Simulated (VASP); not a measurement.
# Lu2C (P6/mmm) in VASP: single point with PBE

Aim: the single point of Lu2C with PBE.

Everything below comes from runs of VASP 6.6.1. Logs are shortened: lines on timing, memory, paths and dates and some standing lists are left out, and cuts for length are marked.

### 1 The cell of the first run

Symmetry: P6/mmm, No. 191, hexagonal system. The conventional cell has a = 4.363 Å, b = 4.363 Å, c = 3.278 Å, α = 90.00°, β = 90.00°, γ = 120.00°. Lu (site symmetry -6m2) has 5 Lu at 2.52 to 3.28 Å and 3 C at 2.52 Å within 3.3 Å. C (site symmetry 6/mmm) has 6 Lu at 2.52 Å and 2 C at 3.28 Å within 3.3 Å.

The cell was generated, and may not be a known phase.

### 2 Single point, PBE

Contents of INCAR:

```
SYSTEM = Lu2C
ALGO = Normal
EDIFF = 1E-6
ENCUT = 600
GGA = PE
GGA_COMPAT = .FALSE.
ISIF = 2
ISMEAR = 0
LASPH = .TRUE.
LCHARG = .TRUE.
LELF = .TRUE.
LREAL = .FALSE.
LVHAR = .TRUE.
LWAVE = .FALSE.
NBANDS = 34
NELM = 120
PREC = Accurate
SIGMA = 0.1
```

Contents of KPOINTS:

```
k-points
0
G
  6 6 6
  0 0 0
```

Contents of POSCAR:

```
Lu2C
1.0
    4.3632462800      0.0000000000      0.0000000000
   -2.1816231400      3.7786821200      0.0000000000
    0.0000000000      0.0000000000      3.2777086600
Lu C
2 1
Direct
    0.3333333300      0.6666666700      0.0000000000
    0.6666666700      0.3333333300      0.0000000000
    0.0000000000      0.0000000000      0.0000000000
```

Potentials or basis: VASP PAW PBE potentials, release 64 (Lu, C).

Run with:

```
cat potpaw_PBE.64/Lu/POTCAR potpaw_PBE.64/C/POTCAR > POTCAR
mpirun -np 1 vasp_std > vasp.out
```

OUTCAR:

```text
SYSTEM = Lu2C
   EDIFF = 1E-6
   ENCUT = 600
   GGA = PE
   ISIF = 2
   ISMEAR = 0
   LASPH = .TRUE.
   LREAL = .FALSE.
   NELM = 120
   PREC = Accurate

 ion  position               nearest neighbor table
   1  0.333  0.667  0.000-   2 2.52   3 2.52   2 2.52   3 2.52   3 2.52   2 2.52
   2  0.667  0.333  0.000-   1 2.52   3 2.52   1 2.52   3 2.52   3 2.52   1 2.52
   3  0.000  0.000  0.000-   1 2.52   2 2.52   1 2.52   2 2.52   2 2.52   1 2.52

  LATTYP: Found a hexagonal cell.
 ALAT       =     4.3632462800
 C/A-ratio  =     0.7512087216

  Lattice vectors:

 A1 = (   4.3632462800,   0.0000000000,   0.0000000000)
 A2 = (  -2.1816231400,   3.7786821200,   0.0000000000)
 A3 = (   0.0000000000,   0.0000000000,   3.2777086600)

Analysis of symmetry for initial positions (statically):
=====================================================================
 Subroutine PRICEL returns:
 Original cell was already a primitive cell.

 Routine SETGRP: Setting up the symmetry group for a
 hexagonal supercell.

 Subroutine GETGRP returns: Found 24 space group operations
 (whereof 24 operations were pure point group operations)
 out of a pool of 24 trial point group operations.

The static configuration has the point symmetry D_6h.

Analysis of symmetry for dynamics (positions and initial velocities):
=====================================================================
 Subroutine PRICEL returns:
 Original cell was already a primitive cell.

 Routine SETGRP: Setting up the symmetry group for a
 hexagonal supercell.

 Subroutine GETGRP returns: Found 24 space group operations
 (whereof 24 operations were pure point group operations)
 out of a pool of 24 trial point group operations.

The dynamic configuration has the point symmetry D_6h.

 Subroutine INISYM returns: Found 24 space group operations
 (whereof 24 operations are pure point group operations),
 and found     1 'primitive' translations

----------------------------------------------------------------------------------------

                                     Primitive cell

  volume of cell :      54.0406

  direct lattice vectors                    reciprocal lattice vectors
     4.363246280  0.000000000  0.000000000     0.229187155  0.132321265  0.000000000
    -2.181623140  3.778682120  0.000000000     0.000000000  0.264642531  0.000000000
     0.000000000  0.000000000  3.277708660     0.000000000  0.000000000  0.305091179

  length of vectors
     4.363246280  4.363246279  3.277708660     0.264642531  0.264642531  0.305091179

  position of ions in fractional coordinates (direct lattice)
     0.333333330  0.666666670  0.000000000
     0.666666670  0.333333330  0.000000000
     0.000000000  0.000000000  0.000000000

  ion indices of the primitive-cell ions
   primitive index   ion index
                 1           1
                 2           2
                 3           3

----------------------------------------------------------------------------------------

 KPOINTS: k-points

Automatic generation of k-mesh.
 Grid dimensions read from file:
 generate k-points for:    6    6    6

 Generating k-lattice:

  Cartesian coordinates                     Fractional coordinates (reciprocal lattice)
     0.038197859  0.022053544  0.000000000     0.166666667  0.000000000  0.000000000
     0.000000000  0.044107088  0.000000000     0.000000000  0.166666667  0.000000000
     0.000000000  0.000000000  0.050848530     0.000000000  0.000000000  0.166666667

  Length of vectors
     0.044107088  0.044107088  0.050848530

  Shift w.r.t. Gamma in fractional coordinates (k-lattice)
     0.000000000  0.000000000  0.000000000

 Subroutine IBZKPT returns following result:
 ===========================================

 Found     28 irreducible k-points:

 Following reciprocal coordinates:
            Coordinates               Weight
  0.000000  0.000000  0.000000      1.000000
  0.166667 -0.000000  0.000000      6.000000
  0.333333 -0.000000  0.000000      6.000000
  0.500000 -0.000000  0.000000      3.000000
  0.166667  0.166667  0.000000      6.000000
  0.333333  0.166667  0.000000     12.000000
[... 16 lines left out ...]
  0.166667 -0.000000  0.500000      6.000000
  0.333333 -0.000000  0.500000      6.000000
 [... further k-points ...]
   k-points           NKPTS =     28   k-points in BZ     NKDIM =     28   number of bands    NBANDS=     34
   number of dos      NEDOS =    301   number of ions     NIONS =      3
   total plane-waves  NPLWV =  36288
   dimension x,y,z NGX =    36 NGY =   36 NGZ =   28
   dimension x,y,z NGXF=    72 NGYF=   72 NGZF=   56
   ions per type =               2   1
   NGX,Y,Z   is equivalent  to a cutoff of  13.72, 13.72, 14.20 a.u.
   NGXF,Y,Z  is equivalent  to a cutoff of  27.43, 27.43, 28.40 a.u.
 SYSTEM =  Lu2C
   PREC   = accura    normal or accurate (medium, high low for compatibility)
   ISTART =      0    job   : 0-new  1-cont  2-samecut
   ICHARG =      2    charge: 1-file 2-atom 10-const
   ISPIN  =      1    spin polarized calculation?
   LNONCOLLINEAR =      F non collinear calculations
   LSORBIT =      F    spin-orbit coupling
   LASPH  =      T    aspherical Exc in radial PAW
   ENCUT  =  600.0 eV  44.10 Ry    6.64 a.u.   8.71  8.71  6.55*2*pi/ulx,y,z
   NELM   =    120;   NELMIN=  2; NELMDL= -5     # of ELM steps
   EDIFF  = 0.1E-05   stopping-criterion for ELM
   LREAL  =      F    real-space projection
   EDIFFG = 0.1E-04   stopping-criterion for IOM
   NSW    =      0    number of steps for IOM
   IBRION =     -1    ionic relax: 0-MD 1-quasi-New 2-CG
   NFREE  =      0    steps in history (QN), initial steepest desc. (CG)
   ISIF   =      2    stress and relaxation
   ISYM   =      2    0-nonsym 1-usesym 2-fastsym
   POTIM  = 0.5000    time-step for ionic-motion
   TEBEG  =    0.0;   TEEND  =   0.0 temperature during run
   PSTRESS=    0.0 pullay stress
   NELECT =      54.0000    total number of electrons
   NUPDOWN=      -1.0000    fix difference up-down
   EMIN   =  10.00;   EMAX   =-10.00  energy-range for DOS
   EFERMI =   0.00;   METHOD = LEGACY
   ISMEAR =     0;   SIGMA  =   0.10  broadening in eV -4-tet -1-fermi 0-gaus
   EFERMI_NEDOS =   21; number of points for ismear=-14 and -15
   IALGO  =     38    algorithm
   IMIX   =      4    mixing-type and parameters
     AMIX     =   0.40;   BMIX     =  1.00
     AMIX_MAG =   1.60;   BMIX_MAG =  1.00
  volume/ion in A,a.u.               =      18.01       121.56
  Fermi-wavevector in a.u.,A,eV,Ry     =   1.636688  3.092892 36.446581  2.678748
  Thomas-Fermi vector in A             =   2.727953
   LORBIT       =      0    0 simple, 1 ext, 2 COOP (PROOUT), +10 PAW based schemes
   GGA     = PE    functional components
   LHFCALC =     F    Hartree Fock is set to
   AEXX    =    0.0000 exact exchange contribution
   IVDW    =     0    specifies the selected vdW correction
   LEPSILON=     F    determine dielectric tensor
   LRPA    =     F    only Hartree local field effects (RPA)
 non-spin polarized calculation
 Gauss-broadening in eV      SIGMA  =   0.10
  energy-cutoff  :      600.00
  volume of cell :       54.04
 maximum number of plane-waves:      1819
 NGX is ok and might be reduce to    36
   NGX = 17   NGY = 17   NGZ = 13

 number of electron      54.0000003 magnetization

 Free energy of the ion-electron system (eV)
  ---------------------------------------------------
  ext. energy  EPLUGINS =         0.00000000
  ---------------------------------------------------
  free energy    TOTEN  =       -13.38135990 eV

  energy without entropy =      -13.36068348  energy(sigma->0) =      -13.37102169

 E-fermi :   3.0634     XC(G=0): -11.6964

 val. band max:        3.0532933331   @ k =   0.1667   0.1667   0.1667
 cond. band min:       3.0860099902   @ k =   0.3333  -0.0000   0.0000
 fundamental gap:      0.0327166571
 Fermi energy:         3.0633684472

 k-point     1 :       0.0000    0.0000    0.0000
  band No.  band energies     occupation
      1     -53.3396      2.00000
      2     -52.7271      2.00000
      3     -25.1278      2.00000
      4     -25.1278      2.00000
      5     -23.6619      2.00000
      6     -22.9648      2.00000
[... 26 lines left out ...]
     33       6.4275      0.00000
     34       9.9262      0.00000

 k-point     2 :       0.1667   -0.0000    0.0000
  band No.  band energies     occupation
      1     -53.3048      2.00000
      2     -52.7648      2.00000
      3     -25.1887      2.00000
      4     -25.0334      2.00000
      5     -23.6222      2.00000
      6     -23.0076      2.00000
[... 26 lines left out ...]
     33       7.1002      0.00000
     34      10.3407      0.00000

 k-point     3 :       0.3333   -0.0000    0.0000
  band No.  band energies     occupation
      1     -53.2144      2.00000
      2     -52.8610      2.00000
      3     -25.2995      2.00000
      4     -24.8133      2.00000
      5     -23.5190      2.00000
      6     -23.2462      2.00000
[... 26 lines left out ...]
     33       8.1900      0.00000
     34       9.9770      0.00000

 k-point     4 :       0.5000   -0.0000    0.0000
  band No.  band energies     occupation
      1     -53.1412      2.00000
      2     -52.9372      2.00000
      3     -25.3504      2.00000
      4     -24.6766      2.00000
      5     -23.4353      2.00000
      6     -23.3962      2.00000
[... 26 lines left out ...]
     33       8.3755      0.00000
     34       8.9257      0.00000

 k-point     5 :       0.1667    0.1667    0.0000
  band No.  band energies     occupation
      1     -53.2410      2.00000
      2     -52.8330      2.00000
      3     -25.3001      2.00000
      4     -24.8314      2.00000
      5     -23.5494      2.00000
      6     -23.2193      2.00000
[... 621 lines left out ...]
 k-point    22 :       0.0000    0.0000    0.5000
  band No.  band energies     occupation
      1     -53.3188      2.00000
      2     -52.7095      2.00000
      3     -25.0761      2.00000
      4     -25.0761      2.00000
      5     -24.1384      2.00000
      6     -23.3250      2.00000
[... 26 lines left out ...]
     33       7.2471      0.00000
     34       7.2471      0.00000

 k-point    23 :       0.1667   -0.0000    0.5000
  band No.  band energies     occupation
      1     -53.2843      2.00000
      2     -52.7469      2.00000
      3     -25.1357      2.00000
      4     -24.9814      2.00000
      5     -24.0921      2.00000
      6     -23.3751      2.00000
[... 26 lines left out ...]
     33       7.6333      0.00000
     34       7.6757      0.00000

 k-point    24 :       0.3333   -0.0000    0.5000
  band No.  band energies     occupation
      1     -53.1943      2.00000
      2     -52.8427      2.00000
      3     -25.2443      2.00000
      4     -24.7597      2.00000
      5     -23.9716      2.00000
      6     -23.5031      2.00000
[... 26 lines left out ...]
     33       8.6609      0.00000
     34       9.3765      0.00000

 [... further k-points ...]

------------------------ aborting loop because EDIFF is reached ----------------------------------------

  FORCE on cell =-STRESS in cart. coord.  units (eV):
  Direction    XX          YY          ZZ          XY          YZ          ZX
  --------------------------------------------------------------------------------------
  -------------------------------------------------------------------------------------
  Total        5.3204349      5.3204348     -1.1998694      0.0000000     -0.0000000      0.0000000
  in kB      157.7383443    157.7383442    -35.5732980      0.0000000     -0.0000000      0.0000000
  external PRESSURE =      93.3011302 kB  Pullay stress =       0.0000000 kB

 VOLUME and BASIS-vectors are now :
 -----------------------------------------------------------------------------
  energy-cutoff  :      600.00
  volume of cell :       54.04
      direct lattice vectors                 reciprocal lattice vectors
     4.363246280  0.000000000  0.000000000     0.229187155  0.132321265  0.000000000
    -2.181623140  3.778682120  0.000000000     0.000000000  0.264642531  0.000000000
     0.000000000  0.000000000  3.277708660     0.000000000  0.000000000  0.305091179

 POSITION                                       TOTAL-FORCE (eV/Angst)
 -----------------------------------------------------------------------------------
     -0.00000      2.51912      0.00000        -0.000000      0.000000     -0.000000
      2.18162      1.25956      0.00000         0.000000      0.000000      0.000000
      0.00000      0.00000      0.00000         0.000000      0.000000      0.000000
 -----------------------------------------------------------------------------------
    total drift:                                0.000000     -0.000000     -0.000000

  FREE ENERGIE OF THE ION-ELECTRON SYSTEM (eV)
  ---------------------------------------------------
  free  energy   TOTEN  =       -13.3813598997 eV

  energy  without entropy=      -13.3606834759  energy(sigma->0) =      -13.37102169
```

Run time: 88 s. Hardware: 1 thread of Intel Xeon (Emerald Rapids), shared host; peak memory 0.22 GiB.

Results:

| Quantity | Value |
| --- | --- |
| Free energy | -13.3814 eV |
| Pressure | 9.3 GPa |
| Band gap on the k mesh | zero (bands 27 and 28 overlap by 1.65 eV) |

Caveat: the stress differs along the axes, from -4 to 16 GPa; spin-orbit coupling is left out, which moves the levels of the heavy elements.

The gap in the log of VASP goes by the Fermi energy; the results here count the filled bands.